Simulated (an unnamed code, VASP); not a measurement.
# SnSeS in two plane-wave programs, part 3 of 3

One calculation is typed for both programs; each brings its own data sets. How far apart do they land? The cell is taken from a series of runs on this material, whose earlier steps may have relaxed, scaled, displaced or heated it; both programs get it as it stands.

VASP 6.6.1 and the unnamed code.

So far: VASP: zone-centre phonons, PBEsol, pair 1; the unnamed code: zone-centre phonons, PBEsol, pair 1; Comparison; the unnamed code: zone-centre phonons, PBEsol, pair 2; VASP: zone-centre phonons, PBEsol, pair 2; Differences.

### Step 8. VASP: zone-centre phonons, PBEsol, pair 3

Level of this step: PBEsol; plane waves and PAW (Sn_d, S, Se) (VASP).

Second derivatives magnify differences that forces hide, and they need a tight electronic threshold.

The input, INCAR:

```
SYSTEM = SnSeS
PREC = Accurate
ENCUT = 500
EDIFF = 1E-08
NELM = 120
ISMEAR = 0
SIGMA = 0.01
LREAL = .FALSE.
ALGO = Normal
GGA = PS
NBANDS = 19
LORBIT = 11
LWAVE = .FALSE.
LCHARG = .FALSE.
ISIF = 2
IBRION = 8
LASPH = .TRUE.
GGA_COMPAT = .FALSE.
EFERMI = MIDGAP
NELMDL = -8
KPAR = 2
```

The input, POSCAR:

```
SnSeS
1.0
    3.9107588278      0.0000000000      0.0000000000
   -1.9553794139      3.2255395170      0.0000000000
    0.0000000000      0.0000000000     30.0000000000
Sn S Se
1 1 1
Direct
    0.0007664218      0.0015328437      0.3339127981
    0.3330306654      0.6660613308      0.3812942044
    0.6662029126      0.3324058254      0.2814596643
```

The input, KPOINTS:

```
Automatic mesh
0
Gamma
9 9 1
0 0 0
```

The projector-augmented-wave data sets are Sn_d, S and Se (PBE family, release 64).

Started as:

```bash
$ mpirun -np 2 vasp_std
```

Numbers of over 12 decimals in the logs are rounded to 6 here.

The log of the run:

```text
[... set-up lines as in an earlier step ...]
 entering main loop
       N       E                     dE             d eps       ncg     rms          rms(c)
DAV:   1     0.177023117665E+03    0.17702E+03   -0.10246E+04  1150   0.987E+02
DAV:   2     0.864226060737E+01   -0.16838E+03   -0.16391E+03  1263   0.216E+02
DAV:   3    -0.132729167118E+02   -0.21915E+02   -0.21850E+02  1228   0.901E+01
DAV:   4    -0.138791735264E+02   -0.60626E+00   -0.60522E+00  1368   0.180E+01
[...]
DAV:  28    -0.134875326945E+02   -0.40875E-07    0.39495E-10  1012   0.778E-05    0.941E-06
DAV:  29    -0.134875327188E+02   -0.24307E-07    0.44993E-10   985   0.418E-05    0.126E-05
DAV:  30    -0.134875327223E+02   -0.35279E-08    0.55229E-10   889   0.171E-05
   1 F= -.13487533E+02 E0= -.13487533E+02  d E =0.000000E+00
 Linear response reoptimize wavefunctions to high precision
DAV:   1    -0.134875327252E+02   -0.28663E-08    0.54412E-10   932   0.145E-05
DAV:   2    -0.134875327252E+02   -0.36380E-11    0.55913E-10   756   0.609E-06
 Linear response DOF=           9
 Linear response progress:
[...]
RMM:  11    -0.786598816557E-01   -0.31578E-07   -0.41901E-08  2057   0.472E-05    0.111E-05
RMM:  12    -0.786599168911E-01   -0.35235E-07   -0.51963E-08  1970   0.403E-05    0.532E-06
RMM:  13    -0.786599077857E-01    0.91054E-08    0.86294E-09  1990   0.274E-05    0.298E-06
 first order change of Fermi-energy  -0.41385E-01
 force on displaced ion       3 direction 2 :   0.000  -3.523  -0.389
 Linear response progress:
  Degree of freedom:   9/  9
       N       E                     dE             d eps       ncg     rms          rms(c)
RMM:   1    -0.116185302879E+00   -0.11619E+00    0.56495E-02  2171   0.150E+00
RMM:   2    -0.114735796023E+00    0.14495E-02   -0.23227E-03  1694   0.255E-01    0.100E-01
RMM:   3    -0.114491155672E+00    0.24464E-03   -0.31271E-04  1853   0.965E-02    0.460E-02
RMM:   4    -0.114436110189E+00    0.55045E-04   -0.58073E-05  1917   0.432E-02    0.260E-02
[...]
RMM:  13    -0.114417485454E+00   -0.39272E-06   -0.17944E-07  1988   0.236E-04    0.310E-05
RMM:  14    -0.114417497483E+00   -0.12029E-07    0.33124E-07  2057   0.838E-05    0.335E-05
RMM:  15    -0.114417488070E+00    0.94127E-08   -0.84424E-08  1902   0.950E-05    0.728E-06
 first order change of Fermi-energy  -0.13576E+01
 force on displaced ion       3 direction 3 :  -0.000  -0.384  -8.876
 Linear response finished
```

OUTCAR, selected parts (step 8):

```text
  Total       -2.1870320     -0.6234408      0.0182357      0.0000000     -0.0020070      0.0000000
  in kB       -9.2593622     -2.6394969      0.0772054      0.0000000     -0.0084972      0.0000000
  external PRESSURE =      -3.9405512 kB  Pullay stress =       0.0000000 kB

 POSITION                                       TOTAL-FORCE (eV/Angst)
 -----------------------------------------------------------------------------------
     -0.00000      0.00494     10.01738         0.000000      0.004235      0.007395
      0.00000      2.14841     11.43883        -0.000000     -0.002982      0.008728
      1.95538      1.07219      8.44379         0.000000     -0.001253     -0.016124
 -----------------------------------------------------------------------------------
    total drift:                               -0.000009      0.000319      0.000897

[... 1 part as in an earlier step ...]

[... 1 further part left out ...]
```

### Step 9. The unnamed code: zone-centre phonons, PBEsol, pair 3

The same cell, functional and mesh now go to the unnamed code, which takes its cutoff from its data sets.

The cell is taken from a series of runs on this material, whose earlier steps may have relaxed, scaled, displaced or heated it; both programs get it as it stands.

The input, input.yaml:

```yaml
crystal:
  lattice:
    - [3.9107588278, 0.0, 0.0]
    - [-1.9553794139, 3.225539517, 0.0]
    - [0.0, 0.0, 30.0]
  atoms:
    - { symbol: Sn, position: [0.0007664218, 0.0015328437, 0.3339127981] }
    - { symbol: S, position: [0.3330306654, 0.6660613308, 0.3812942044] }
    - { symbol: Se, position: [0.6662029127, 0.3324058254, 0.2814596643] }
  periodic: [true, true, false]
kpoints:
  mp_grid: { grid: [9, 9, 1] }
hamiltonian:
  xc: pbesol
  pseudopotentials: { kind: paw, paw: { folder: soft_1 }, xc_functional: pbe }
scf:
  occupations: { method: fixed }
output:
  eigenvalues: true
phonons:
  method: dfpt
```

Started as:

```bash
$ dft run input.yaml --threads 8 --pin off --max-ram 16384MiB --backend cpu --events-out ev --progress --plain --runs-dir out
```

The log of the run:

```text
[...]
Crystal: 3 atoms, lattice volume = 378.429 Å³
Basis set: ecut = 420 eV, 7421 PW (Γ), exchange–correlation on 54×54×432 points (8 copies of the dense FFT grid, shifted against one another)
Bands: 22, of which v1, the nominal top of the filled ones, is band 18 counted from 1 (17 counted from 0)
Symmetry: 2 space group operations
k-points: 25 of 81 (time reversal used)
[...]
k-point 2: bands = [... 14 lower, -8.2656, -7.9655, -7.0810, -6.6419, -4.3533, -2.4169, -0.9551, -0.6474]
  k-point 24: bands = [... 14 lower, -9.4678, -8.5402, -7.5002, -6.6909, -4.0090, -1.1434, -0.4463, -0.1174]
[...]
ASR residual: 1.561e-4 → 0.000e0 eV/Å²; symmetrization residual: 1.115e-5 eV/Å²
  ASR residual per site (eV/Å²): 5.03e-5 1.56e-4 4.72e-5
  Γ frequencies (cm⁻¹): 0.00 0.00 0.00 126.88 134.32 164.70 190.63 211.54 309.55
[...]
[key lines of the parts left out:]
SCF converged after 13 iterations
Free energy (F): -12259.966641 eV
Fermi energy:    -6.331937 eV
```

Run time: 33 s. Hardware: 8 threads of Arm Neoverse V2, shared host; peak memory 1.4 GiB.

### Step 10. Differences

What differs besides the data sets and the points named for the pairs above, as far as they apply: the data sets hold 36 valence electrons in the unnamed code (on its PAW soft_1 files) and 26 in VASP. Total energies have different zeros and are not compared.

The two programs side by side:

| quantity | unnamed code | VASP | difference |
| --- | --- | --- | --- |
| optical mode 1 (cm⁻¹) | 126.9 | 127.0 | -0.10 % |
| optical mode 2 (cm⁻¹) | 134.3 | 134.4 | -0.03 % |
| optical mode 3 (cm⁻¹) | 164.7 | 163.1 | +0.97 % |
| optical mode 4 (cm⁻¹) | 190.6 | 189.1 | +0.80 % |
| optical mode 5 (cm⁻¹) | 211.5 | 211.9 | -0.16 % |
| optical mode 6 (cm⁻¹) | 309.6 | 309.9 | -0.12 % |

Modes are paired by rising frequency, not by their patterns, so a pair may set unlike modes beside each other; they are those without the splitting of longitudinal modes. Where the cell holds vacuum, a pressure given here is an average over it and none of the material.

### Step 11. Outcome

| Property | Result |
| --- | --- |
| r.m.s. difference of the optical zone-centre modes, each program's sorted by frequency (zone-centre phonons, PBEsol, pair 1) | 0.77 cm⁻¹ |
| difference in optical mode 4 (zone-centre phonons, PBEsol, pair 1) | +0.7 % |
| r.m.s. difference of the optical zone-centre modes, each program's sorted by frequency (zone-centre phonons, PBEsol, pair 2) | 0.82 cm⁻¹ |
| difference in optical mode 4 (zone-centre phonons, PBEsol, pair 2) | +0.8 % |
| r.m.s. difference of the optical zone-centre modes, each program's sorted by frequency (zone-centre phonons, PBEsol, pair 3) | 0.92 cm⁻¹ |
| difference in optical mode 3 (zone-centre phonons, PBEsol, pair 3) | +1.0 % |

In words: The r.m.s. difference of the optical zone-centre modes, each program's sorted by frequency is 0.77 cm⁻¹ (zone-centre phonons, PBEsol, pair 1). The data sets hold unlike numbers of valence electrons (36 in the unnamed code and 26 in VASP), so part of the differences may come from the potentials. Among the rows given in per cent, the largest difference of the zone-centre phonons, PBEsol, pair 1 pair is in optical mode 4, +0.7 %. Among the rows given in per cent, the largest difference of the zone-centre phonons, PBEsol, pair 2 pair is in optical mode 4, +0.8 %. Among the rows given in per cent, the largest difference of the zone-centre phonons, PBEsol, pair 3 pair is in optical mode 3, +1.0 %. How closely two codes agree says nothing of how well the functional describes the real material.

[Lines on the potential files, build, host, timing and source positions are cut from VASP's logs without a mark.]

[Logs are printed without paths, hosts, clocks, repeated set-up lines and the standing remarks that a program may print on its own settings, such as how far it seeks lower states.]

[Hosts, paths, dates, database ids (printed as entryN), source tags and the programs' standing remarks are cut or masked in the printed files.]

[VASP runs that did not converge can be left out without a line of their own.]
